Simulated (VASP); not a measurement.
Consider the following.

```xyz
5
Lattice="6.2307 0.0000 0.0000 0.0000 6.2307 0.0000 0.0000 0.0000 6.2307" Properties=species:S:1:pos:R:3 pbc="T T T"
Cs     0.0000     0.0000     0.0000
Sn     3.1153     3.1153     3.1153
I      3.1153     0.0000     3.1153
I      0.0000     3.1153     3.1153
I      3.1153     3.1153     0.0000
```

Calculation: SCAN meta-GGA, VASP's PBE PAW potentials (set 64) (plane waves; VASP 6.6.1). Settings: 520 eV cut-off, 4×4×4 Γ-centred mesh, tetrahedra with Blöchl corrections, potentials Cs_sv Sn_d I.

**Question.** The job: CsSnI₃ (cubic perovskite), 5 atoms, SCAN, static run followed by bands along six high-symmetry lines (10 k-points each), 520 eV, 4×4×4 Γ-centred mesh. Roughly how much core time does it take on a busy server core?

**Answer.** About 10 core-minutes (one run on a shared machine, a rough figure). It had 10 irreducible k-points on the mesh besides those on the lines, 26 bands, up to 6619 plane waves and 39 electronic steps.

The compound is CsSnI3 in the cubic perovskite structure, the ideal cubic form; the compound distorts at low or room temperature. It was relaxed first.
